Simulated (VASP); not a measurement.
# AlN (F-43m) in VASP: a series of runs

Runs on AlN. Level: HSE06. Tasks: single point.

All numbers are computed with VASP 6.6.1; they aren't measurements. Logs are shortened: lines on timing, memory, paths and dates and some standing lists are left out, and cuts for length are marked.

### 1 The cell of the first run

It takes space group F-43m (No. 216, cubic). Conventional cell: a = 4.318 Å, b = 4.318 Å, c = 4.318 Å, α = 90.00°, β = 90.00°, γ = 90.00°. Within 2.5 Å of Al (site symmetry -43m) lie 4 N at 1.87 Å. N (site symmetry -43m) has 4 Al at 1.87 Å within 2.5 Å.

### 2 Single point, HSE06

Contents of POSCAR:

```
AlN
1.0
    0.0000000000      2.1590555252      2.1590555252
    2.1590555252      0.0000000000      2.1590555252
    2.1590555252      2.1590555252      0.0000000000
Al N
1 1
Direct
    0.0000000000      0.0000000000      0.0000000000
    0.7500000000      0.7500000000      0.7500000000
```

Contents of INCAR.step1:

```
SYSTEM = AlN
ALGO = Normal
EDIFF = 1E-5
ENCUT = 520
GGA = PE
ISIF = 2
ISMEAR = -1
LASPH = .True.
LCHARG = .False.
LREAL = .False.
LUSENCCL = .False.
LWAVE = .True.
NBANDS = 11
NELM = 60
PREC = Accurate
SIGMA = 0.02
```

Contents of INCAR.step2:

```
SYSTEM = AlN
ALGO = Normal
EDIFF = 1E-6
ENCUT = 520
GGA = PE
HFSCREEN = 0.2079
ISIF = 2
ISMEAR = -1
ISTART = 1
LASPH = .True.
LCHARG = .False.
LHFCALC = .True.
LREAL = .False.
LUSENCCL = .False.
LWAVE = .False.
NBANDS = 11
NELM = 60
PREC = Accurate
PRECFOCK = Normal
SIGMA = 0.02
```

Contents of KPOINTS:

```
k-points
0
Gamma
  7 7 7
  0 0 0
```

Potentials or basis: VASP PAW PBE potentials, release 64 (Al, N).

Started as:

```bash
$ cat potpaw_PBE.64/Al/POTCAR potpaw_PBE.64/N/POTCAR > POTCAR
$ cp INCAR.step1 INCAR
$ mpirun -np 1 vasp_std > vasp.out
$ cp INCAR.step2 INCAR
$ mpirun -np 1 vasp_std > vasp.out
```

OUTCAR:

```text
SYSTEM = AlN
   EDIFF = 1E-6
   ENCUT = 520
   GGA = PE
   HFSCREEN = 0.2079
   ISIF = 2
   ISMEAR = -1
   ISTART = 1
   LASPH = .True.
   LHFCALC = .True.
   LREAL = .False.
   NELM = 60
   PREC = Accurate
   PRECFOCK = Normal

 ion  position               nearest neighbor table
   1  0.000  0.000  0.000-   2 1.87   2 1.87   2 1.87   2 1.87
   2  0.750  0.750  0.750-   1 1.87   1 1.87   1 1.87   1 1.87

  LATTYP: Found a face centered cubic cell.
 ALAT       =     4.3181110504

  Lattice vectors:

 A1 = (   0.0000000000,   2.1590555252,   2.1590555252)
 A2 = (   2.1590555252,   0.0000000000,   2.1590555252)
 A3 = (   2.1590555252,   2.1590555252,   0.0000000000)

Analysis of symmetry for initial positions (statically):
=====================================================================
 Subroutine PRICEL returns:
 Original cell was already a primitive cell.

 Routine SETGRP: Setting up the symmetry group for a
 face centered cubic supercell.

 Subroutine GETGRP returns: Found 24 space group operations
 (whereof 24 operations were pure point group operations)
 out of a pool of 48 trial point group operations.

The static configuration has the point symmetry T_d .

Analysis of symmetry for dynamics (positions and initial velocities):
=====================================================================
 Subroutine PRICEL returns:
 Original cell was already a primitive cell.

 Routine SETGRP: Setting up the symmetry group for a
 face centered cubic supercell.

 Subroutine GETGRP returns: Found 24 space group operations
 (whereof 24 operations were pure point group operations)
 out of a pool of 48 trial point group operations.

The dynamic configuration has the point symmetry T_d .

 Subroutine INISYM returns: Found 24 space group operations
 (whereof 24 operations are pure point group operations),
 and found     1 'primitive' translations

----------------------------------------------------------------------------------------

                                     Primitive cell

  volume of cell :      20.1290

  direct lattice vectors                    reciprocal lattice vectors
     0.000000000  2.159055525  2.159055525    -0.231582743  0.231582743  0.231582743
     2.159055525  0.000000000  2.159055525     0.231582743 -0.231582743  0.231582743
     2.159055525  2.159055525  0.000000000     0.231582743  0.231582743 -0.231582743

  length of vectors
     3.053365606  3.053365606  3.053365606     0.401113076  0.401113076  0.401113076

  position of ions in fractional coordinates (direct lattice)
     0.000000000  0.000000000  0.000000000
     0.750000000  0.750000000  0.750000000

  ion indices of the primitive-cell ions
   primitive index   ion index
                 1           1
                 2           2

----------------------------------------------------------------------------------------

 KPOINTS: k-points

Automatic generation of k-mesh.
 Grid dimensions read from file:
 generate k-points for:    7    7    7

 Generating k-lattice:

  Cartesian coordinates                     Fractional coordinates (reciprocal lattice)
    -0.033083249  0.033083249  0.033083249     0.142857143  0.000000000  0.000000000
     0.033083249 -0.033083249  0.033083249     0.000000000  0.142857143  0.000000000
     0.033083249  0.033083249 -0.033083249     0.000000000  0.000000000  0.142857143

  Length of vectors
     0.057301868  0.057301868  0.057301868

  Shift w.r.t. Gamma in fractional coordinates (k-lattice)
     0.000000000  0.000000000  0.000000000

 Subroutine IBZKPT returns following result:
 ===========================================

 Found     20 irreducible k-points:

 Following reciprocal coordinates:
            Coordinates               Weight
  0.000000  0.000000  0.000000      1.000000
  0.142857  0.000000  0.000000      8.000000
  0.285714  0.000000  0.000000      8.000000
  0.428571  0.000000  0.000000      8.000000
  0.142857  0.142857  0.000000      6.000000
  0.285714  0.142857  0.000000     24.000000
[... 12 lines left out ...]
 -0.428571  0.428571  0.142857     24.000000
 -0.285714  0.428571  0.142857     24.000000
   k-points           NKPTS =     20   k-points in BZ     NKDIM =    343   number of bands    NBANDS=     11
   number of dos      NEDOS =    301   number of ions     NIONS =      2
   total plane-waves  NPLWV =  13824
   dimension x,y,z NGX =    24 NGY =   24 NGZ =   24
   dimension x,y,z NGXF=    48 NGYF=   48 NGZF=   48
   ions per type =               1   1
   NGX,Y,Z   is equivalent  to a cutoff of  13.07, 13.07, 13.07 a.u.
   NGXF,Y,Z  is equivalent  to a cutoff of  26.13, 26.13, 26.13 a.u.
 SYSTEM =  AlN
   PREC   = accura    normal or accurate (medium, high low for compatibility)
   ISTART =      1    job   : 0-new  1-cont  2-samecut
   ICHARG =      0    charge: 1-file 2-atom 10-const
   ISPIN  =      1    spin polarized calculation?
   LNONCOLLINEAR =      F non collinear calculations
   LSORBIT =      F    spin-orbit coupling
   LASPH  =      T    aspherical Exc in radial PAW
   ENCUT  =  520.0 eV  38.22 Ry    6.18 a.u.   5.68  5.68  5.68*2*pi/ulx,y,z
   NELM   =     60;   NELMIN=  2; NELMDL=  0     # of ELM steps
   EDIFF  = 0.1E-05   stopping-criterion for ELM
   LREAL  =      F    real-space projection
   EDIFFG = 0.1E-04   stopping-criterion for IOM
   NSW    =      0    number of steps for IOM
   IBRION =     -1    ionic relax: 0-MD 1-quasi-New 2-CG
   NFREE  =      0    steps in history (QN), initial steepest desc. (CG)
   ISIF   =      2    stress and relaxation
   ISYM   =      3    0-nonsym 1-usesym 2-fastsym
   POTIM  = 0.5000    time-step for ionic-motion
   TEBEG  =    0.0;   TEEND  =   0.0 temperature during run
   PSTRESS=    0.0 pullay stress
   NELECT =       8.0000    total number of electrons
   NUPDOWN=      -1.0000    fix difference up-down
   EMIN   =  10.00;   EMAX   =-10.00  energy-range for DOS
   EFERMI =   0.00;   METHOD = LEGACY
   ISMEAR =    -1;   SIGMA  =   0.02  broadening in eV -4-tet -1-fermi 0-gaus
   EFERMI_NEDOS =   21; number of points for ismear=-14 and -15
   IALGO  =     38    algorithm
   IMIX   =      1    mixing-type and parameters
     AMIX     =   0.40;   BMIX     =  1.00
     AMIX_MAG =   1.60;   BMIX_MAG =  1.00
  volume/ion in A,a.u.               =      10.06        67.92
  Fermi-wavevector in a.u.,A,eV,Ry     =   1.203643  2.274555 19.711527  1.448756
  Thomas-Fermi vector in A             =   2.339391
   LORBIT       =      0    0 simple, 1 ext, 2 COOP (PROOUT), +10 PAW based schemes
   GGA     = PE    functional components
   LHFCALC =     T    Hartree Fock is set to
   PRECFOCK=normal    Normal, Fast or Accurate (Low or Medium for compatibility)
   ENCUT4O =  -1.0   cutoff for four orbital integrals eV
   NKREDX  =     1    reduce k-point grid by
   NKREDY  =     1    reduce k-point grid by
   NKREDZ  =     1    reduce k-point grid by
   AEXX    =    0.2500 exact exchange contribution
   HFSCREEN=    0.2079 screening length (either q_TF or 0.3 A-1)
   HFSCREENC=   0.2079 screening length for correlation (either q_TF or 0.3 A-1)
   ENCUTFOCK=  -1.0 apply spherical cutoff to Coloumb kernel
   IVDW    =     0    specifies the selected vdW correction
   LEPSILON=     F    determine dielectric tensor
   LRPA    =     F    only Hartree local field effects (RPA)
 non-spin polarized calculation
  energy-cutoff  :      520.00
  volume of cell :       20.13
 maximum number of plane-waves:       553
  NGX = 18; NGY = 18; NGZ = 18

 number of electron       7.9999999 magnetization

 Free energy of the ion-electron system (eV)
  ---------------------------------------------------
  ext. energy  EPLUGINS =         0.00000000
  ---------------------------------------------------
  free energy    TOTEN  =       -17.38131372 eV

  energy without entropy =      -17.38131372  energy(sigma->0) =      -17.38131372

 E-fermi :   5.7790     XC(G=0):  -9.1313

 val. band max:        5.3612918747   @ k =   0.0000   0.0000   0.0000
 cond. band min:      10.2779619282   @ k =   0.4286   0.4286   0.0000
 fundamental gap:      4.9166700535
 Fermi energy:         5.7789661765

 k-point     1 :       0.0000    0.0000    0.0000
  band No.  band energies     occupation
      1     -11.3256      2.00000
      2       5.3613      2.00000
      3       5.3613      2.00000
      4       5.3613      2.00000
      5      11.2520      0.00000
      6      19.9699      0.00000
      7      19.9699      0.00000
      8      19.9699      0.00000
      9      25.2640      0.00000
     10      25.2640      0.00000
     11      26.7292      0.00000

 k-point     2 :       0.1429    0.0000    0.0000
  band No.  band energies     occupation
      1     -10.9964      2.00000
      2       3.8047      2.00000
      3       5.2493      2.00000
      4       5.2493      2.00000
      5      12.4378      0.00000
      6      19.2543      0.00000
      7      20.1811      0.00000
      8      20.1811      0.00000
      9      23.4315      0.00000
     10      23.4315      0.00000
     11      25.3772      0.00000

 k-point     3 :       0.2857    0.0000    0.0000
  band No.  band energies     occupation
      1     -10.1234      2.00000
      2       1.1397      2.00000
      3       5.0170      2.00000
      4       5.0170      2.00000
      5      13.9189      0.00000
      6      18.1212      0.00000
      7      19.3811      0.00000
      8      19.3811      0.00000
      9      24.3250      0.00000
     10      24.3250      0.00000
     11      24.7897      0.00000
[... 211 lines left out ...]
 k-point    19 :      -0.4286    0.4286    0.1429
  band No.  band energies     occupation
      1      -8.4438      2.00000
      2       0.4257      2.00000
      3       2.6063      2.00000
      4       3.0304      2.00000
      5      11.8763      0.00000
      6      17.2199      0.00000
      7      20.0828      0.00000
      8      21.7417      0.00000
      9      24.0565      0.00000
     10      28.5927      0.00000
     11      32.9285      0.00000

 k-point    20 :      -0.2857    0.4286    0.1429
  band No.  band energies     occupation
      1      -8.3225      2.00000
      2       0.9927      2.00000
      3       1.2556      2.00000
      4       3.1715      2.00000
      5      12.8483      0.00000
      6      17.9566      0.00000
      7      19.9518      0.00000
      8      20.5252      0.00000
      9      24.6257      0.00000
     10      26.6404      0.00000
     11      33.3460      0.00000

------------------------ aborting loop because EDIFF is reached ----------------------------------------

  FORCE on cell =-STRESS in cart. coord.  units (eV):
  Direction    XX          YY          ZZ          XY          YZ          ZX
  --------------------------------------------------------------------------------------
  -------------------------------------------------------------------------------------
  Total        0.9095166      0.9095166      0.9095166     -0.0000000      0.0000000      0.0000000
  in kB       72.3935309     72.3935309     72.3935309     -0.0000000      0.0000000      0.0000000
  external PRESSURE =      72.3935309 kB  Pullay stress =       0.0000000 kB

 VOLUME and BASIS-vectors are now :
 -----------------------------------------------------------------------------
  energy-cutoff  :      520.00
  volume of cell :       20.13
      direct lattice vectors                 reciprocal lattice vectors
     0.000000000  2.159055525  2.159055525    -0.231582743  0.231582743  0.231582743
     2.159055525  0.000000000  2.159055525     0.231582743 -0.231582743  0.231582743
     2.159055525  2.159055525  0.000000000     0.231582743  0.231582743 -0.231582743

 POSITION                                       TOTAL-FORCE (eV/Angst)
 -----------------------------------------------------------------------------------
      0.00000      0.00000      0.00000        -0.000000     -0.000000     -0.000000
      3.23858      3.23858      3.23858         0.000000      0.000000      0.000000
 -----------------------------------------------------------------------------------
    total drift:                               -0.000000     -0.000000     -0.000000

  FREE ENERGIE OF THE ION-ELECTRON SYSTEM (eV)
  ---------------------------------------------------
  free  energy   TOTEN  =       -17.3813137244 eV

  energy  without entropy=      -17.3813137244  energy(sigma->0) =      -17.38131372
```

It took 38 min on 1 × NVIDIA H100 80GB with 1 thread of AMD EPYC 7R13 (Zen 3), shared host; peak memory 1.2 GiB.

What came out:

```yaml
Free_energy: -17.3813 eV
Pressure: 7.2 GPa
Band_gap_on_the_k_mesh: 4.92 eV (least direct gap 5.89 eV)
```

Caveat: the cell stands under pressure; the PAW data sets were made with another functional, which shifts forces and pressure a little; an odd mesh through Γ misses points on the zone boundary, where band edges can lie.

(Continued in part 2 of 2.)
